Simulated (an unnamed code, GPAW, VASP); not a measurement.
## Code comparison for Hf2Ge (I4/mcm, 6 atoms in the cell)

Self-consistent single point.

```yaml
crystal:
  lattice:
    - [-3.25803, 3.25803, 2.62054]
    - [3.25803, -3.25803, 2.62054]
    - [3.25803, 3.25803, -2.62054]
  atoms:
    - { symbol: Hf, position: [0.34424, 0.15576, 0.50000] }
    - { symbol: Hf, position: [0.65576, 0.84424, 0.50000] }
    - { symbol: Hf, position: [0.15576, 0.65576, 0.81152] }
    - { symbol: Hf, position: [0.84424, 0.34424, 0.18848] }
    - { symbol: Ge, position: [0.25000, 0.25000, 0.00000] }
    - { symbol: Ge, position: [0.75000, 0.75000, 0.00000] }
```

Shared settings, as the unnamed code writes them: kpoints.mp_grid.grid = 7 7 7; scf.occupations.method = gaussian; scf.occupations.width = 0.1 eV. Potentials and cutoffs stand in the table.

```
code                                                    model  pressure (GPa)  largest force (eV/Å)   cutoff
------  -----------------------------------------------------  --------------  --------------------  -------
VASP               PBEsol, VASP's PBE PAW potentials (set 64)            0.69                 0.000   300 eV
unnamed                       PBEsol, PAW files made with PBE            1.81                 0.004  default
GPAW    PBEsol, GPAW PAW datasets PBEsol (made by gpaw-setup)            2.54                 0.003   600 eV
```

On the unnamed code's run: spin-orbit coupling is off.

The spread over the programs that give each value: pressure within 1.85 GPa; largest force within 0.004 eV/Å.

The unnamed code's pressure is given at a fixed set of plane waves, as the other plane-wave codes print theirs; with its correction for the finite basis it is 1.87 GPa. In the pressure, VASP (by 1.12) lies more than 1 GPa from the median of the plane-wave programs.

On the base mesh (5 5 5) the same programs gave: the unnamed code pressure 1.72 GPa; GPAW pressure 2.45 GPa; VASP pressure 0.60 GPa. The forces depend far more on the mesh than on the code: GPAW's largest force is 0.123 eV/Å on 5 5 5 and 0.003 eV/Å on 7 7 7, and the unnamed code's falls in the same way. The small forces in the table are therefore not shown to be converged with the mesh.

VASP's run is marked for a possible Pulay error in its stress at this cutoff; no cutoff test was made.

The starting cell comes from a database of computed structures (which also holds hypothetical and non-ambient phases and stackings), without a prior relaxation at this level. Its lattice was rescaled by a random factor within 2.5 % of one.

Left out of this page: Elk and SIESTA (not drawn, or without a comparable value).

Keys are those of the unnamed code.
